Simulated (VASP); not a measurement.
These are PBE GGA, VASP's PBE PAW potentials (set 64) (plane waves; VASP) values and carry that method's errors.

A VASP calculation is set up with these files.

### INCAR
```
SYSTEM = EuO
PREC = Accurate; ENCUT = 520; LREAL = F
LASPH = T
EDIFF = 1E-6; NELM = 100; ALGO = Normal
LMAXMIX = 6
ISMEAR = 0; SIGMA = 0.05
GGA = PE
ISIF = 2
LWAVE = F; LCHARG = F
```

### POSCAR
```
EuO
1.0
  0.0000000000   2.5700000000   2.5700000000
  2.5700000000   0.0000000000   2.5700000000
  2.5700000000   2.5700000000   0.0000000000
Eu O
1 1
direct
  0.0000000000   0.0000000000   0.0000000000
  0.5000000000   0.5000000000   0.5000000000
```

**KPOINTS**
```
Automatic mesh
0
Gamma
7 7 7
0 0 0
```

POTCAR, in this order: Eu_2 O (PBE.64 set). Program: vasp_std.

The run wrote:

### OUTCAR
```
 ion  position               nearest neighbor table
   1  0.000  0.000  0.000-   2 2.57   2 2.57   2 2.57   2 2.57   2 2.57   2 2.57
   2  0.500  0.500  0.500-   1 2.57   1 2.57   1 2.57   1 2.57   1 2.57   1 2.57
  LATTYP: Found a face centered cubic cell.
 ALAT       =     5.1400000000
 Subroutine PRICEL returns:
 Original cell was already a primitive cell.
 Subroutine GETGRP returns: Found 48 space group operations
The static configuration has the point symmetry O_h .
The dynamic configuration has the point symmetry O_h .
 Subroutine INISYM returns: Found 48 space group operations
 Subroutine IBZKPT returns following result:
 Found     20 irreducible k-points:

 Following reciprocal coordinates:
            Coordinates               Weight
  0.000000  0.000000  0.000000      1.000000
  0.142857  0.000000  0.000000      8.000000
  0.285714  0.000000  0.000000      8.000000
  0.428571  0.000000  0.000000      8.000000
  0.142857  0.142857  0.000000      6.000000
  0.285714  0.142857  0.000000     24.000000
  0.428571  0.142857  0.000000     24.000000
 -0.428571  0.142857  0.000000     24.000000
 -0.285714  0.142857  0.000000     24.000000
 -0.142857  0.142857  0.000000     12.000000
  0.285714  0.285714  0.000000      6.000000
  0.428571  0.285714  0.000000     24.000000
 -0.428571  0.285714  0.000000     24.000000
 -0.285714  0.285714  0.000000     12.000000
  0.428571  0.428571  0.000000      6.000000
 -0.428571  0.428571  0.000000     12.000000
  0.428571  0.285714  0.142857     24.000000
 -0.428571  0.285714  0.142857     48.000000
 -0.428571  0.428571  0.142857     24.000000
 -0.285714  0.428571  0.142857     24.000000
   k-points           NKPTS =     20   k-points in BZ     NKDIM =     20   number of bands    NBANDS=     11
   number of dos      NEDOS =    301   number of ions     NIONS =      2
   total plane-waves  NPLWV =  21952
   dimension x,y,z NGX =    28 NGY =   28 NGZ =   28
   dimension x,y,z NGXF=    56 NGYF=   56 NGZF=   56
   ions per type =               1   1
   PREC   = accura    normal or accurate (medium, high low for compatibility)
   ISTART =      0    job   : 0-new  1-cont  2-samecut
   ICHARG =      2    charge: 1-file 2-atom 10-const
   ISPIN  =      1    spin polarized calculation?
   LNONCOLLINEAR =      F non collinear calculations
   LSORBIT =      F    spin-orbit coupling
   INIWAV =      1    electr: 0-lowe 1-rand  2-diag
   ENCUT  =  520.0 eV  38.22 Ry    6.18 a.u.   6.76  6.76  6.76*2*pi/ulx,y,z
   NELM   =    100;   NELMIN=  2; NELMDL= -5     # of ELM steps
   EDIFF  = 0.1E-05   stopping-criterion for ELM
   LREAL  =      F    real-space projection
   NLSPLINE    = F    spline interpolate recip. space projectors
   LMAXMIX     =    6 max onsite mixed and CHGCAR
   VOSKOWN=      0    Vosko Wilk Nusair interpolation
   EDIFFG = 0.1E-04   stopping-criterion for IOM
   NSW    =      0    number of steps for IOM
   NBLOCK =      1;   KBLOCK =      1    inner block; outer block
   IBRION =     -1    ionic relax: 0-MD 1-quasi-New 2-CG
   NFREE  =      0    steps in history (QN), initial steepest desc. (CG)
   ISIF   =      2    stress and relaxation
   ISYM   =      2    0-nonsym 1-usesym 2-fastsym
   TEIN   =    0.0    initial temperature
   TEBEG  =    0.0;   TEEND  =   0.0 temperature during run
   SMASS  =  -3.00    Nose mass-parameter (am)
   PSTRESS=    0.0 pullay stress
   NELECT =      14.0000    total number of electrons
   EFERMI =   0.00;   METHOD = LEGACY
   ISMEAR =     0;   SIGMA  =   0.05  broadening in eV -4-tet -1-fermi 0-gaus
   IALGO  =     38    algorithm
   LDIAG  =      T    sub-space diagonalisation (order eigenvalues)
   IMIX   =      4    mixing-type and parameters
     AMIX     =   0.40;   BMIX     =  1.00
     AMIX_MAG =   1.60;   BMIX_MAG =  1.00
...
```

File OSZICAR:
```
       N       E                     dE             d eps       ncg     rms          rms(c)
DAV:   1     0.993687338022E+02    0.99369E+02   -0.61748E+03   448   0.120E+03
DAV:   2    -0.440793282345E+01   -0.10378E+03   -0.98581E+02   673   0.334E+02
DAV:   3    -0.149110813680E+02   -0.10503E+02   -0.10330E+02   708   0.103E+02
DAV:   4    -0.150559451586E+02   -0.14486E+00   -0.14450E+00   676   0.110E+01
DAV:   5    -0.150575784558E+02   -0.16333E-02   -0.16322E-02   680   0.868E-01    0.137E+01
DAV:   6    -0.132494102368E+02    0.18082E+01   -0.13761E+01   690   0.286E+01    0.141E+01
DAV:   7    -0.131250508228E+02    0.12436E+00   -0.70425E-01   679   0.750E+00    0.835E+00
DAV:   8    -0.131326022399E+02   -0.75514E-02   -0.86859E-02   669   0.396E+00    0.671E-01
DAV:   9    -0.131321314476E+02    0.47079E-03   -0.37438E-03   569   0.597E-01    0.105E-01
DAV:  10    -0.131326412367E+02   -0.50979E-03   -0.65915E-04   637   0.295E-01    0.107E-01
DAV:  11    -0.131326608465E+02   -0.19610E-04   -0.69907E-05   675   0.100E-01    0.334E-02
DAV:  12    -0.131326662870E+02   -0.54405E-05   -0.84634E-06   494   0.257E-02    0.147E-03
DAV:  13    -0.131326664447E+02   -0.15764E-06   -0.15824E-07   349   0.468E-03
   1 F= -.13132666E+02 E0= -.13132666E+02  d E =-.167620E-11
```

**OUTCAR**
```
------------------------ aborting loop because EDIFF is reached ----------------------------------------
  FORCE on cell =-STRESS in cart. coord.  units (eV):
  Direction    XX          YY          ZZ          XY          YZ          ZX
  --------------------------------------------------------------------------------------
  Total       -1.8165507     -1.8165507     -1.8165507     -0.0000000      0.0000000     -0.0000000
  in kB      -85.7291958    -85.7291958    -85.7291958     -0.0000000      0.0000000     -0.0000000
  external PRESSURE =     -85.7291958 kB  Pullay stress =       0.0000000 kB
  volume of cell :       33.95
      direct lattice vectors                 reciprocal lattice vectors
     0.000000000  2.570000000  2.570000000    -0.194552529  0.194552529  0.194552529
     2.570000000  0.000000000  2.570000000     0.194552529 -0.194552529  0.194552529
     2.570000000  2.570000000  0.000000000     0.194552529  0.194552529 -0.194552529
  FREE ENERGIE OF THE ION-ELECTRON SYSTEM (eV)
  ---------------------------------------------------
  free  energy   TOTEN  =       -13.1326664447 eV

  energy  without entropy=      -13.1326664447  energy(sigma->0) =      -13.13266644
```
(Selected blocks of OUTCAR.)

OUTCAR:
```
 val. band max:        1.0550581919   @ k =   0.0000   0.0000   0.0000

 cond. band min:       4.0384924442   @ k =   0.4286   0.4286   0.0000


 Fermi energy:         1.2718955853

 k-point     1 :       0.0000    0.0000    0.0000
  band No.  band energies     occupation
      1     -14.1213      2.00000
      2     -13.7026      2.00000
      3     -13.7026      2.00000
      4     -13.7026      2.00000
      5       1.0551      2.00000
      6       1.0551      2.00000
      7       1.0551      2.00000
      8       4.8551      0.00000
      9       6.9338      0.00000
     10       6.9338      0.00000
     11       6.9338      0.00000

 k-point     2 :       0.1429    0.0000    0.0000
  band No.  band energies     occupation
      1     -14.8407      2.00000
      2     -13.7206      2.00000
      3     -13.7206      2.00000
      4     -13.0400      2.00000
      5       0.4416      2.00000
      6       0.7728      2.00000
      7       0.7728      2.00000
      8       5.8162      0.00000
      9       6.7881      0.00000
     10       7.3511      0.00000
     11       7.3511      0.00000

 k-point     3 :       0.2857    0.0000    0.0000
  band No.  band energies     occupation
      1     -15.5883      2.00000
      2     -13.7604      2.00000
      3     -13.7604      2.00000
      4     -12.4199      2.00000
      5      -0.5437      2.00000
      6       0.2266      2.00000
      7       0.2266      2.00000
      8       6.8696      0.00000
      9       7.8030      0.00000
     10       8.4405      0.00000
     11       8.4405      0.00000

 k-point     4 :       0.4286    0.0000    0.0000
  band No.  band energies     occupation
      1     -16.0172      2.00000
      2     -13.7916      2.00000
      3     -13.7916      2.00000
      4     -12.0924      2.00000
      5      -1.1682      2.00000
      6      -0.1496      2.00000
      7      -0.1496      2.00000
      8       7.3035      0.00000
      9       9.5382      0.00000
...
```

The 4f electrons are frozen in the core of the lanthanide potential, so 4f levels, which can set the real gap, and their magnetism are missing.

The compound is EuO in the rock salt structure. The cell was not relaxed at this level.
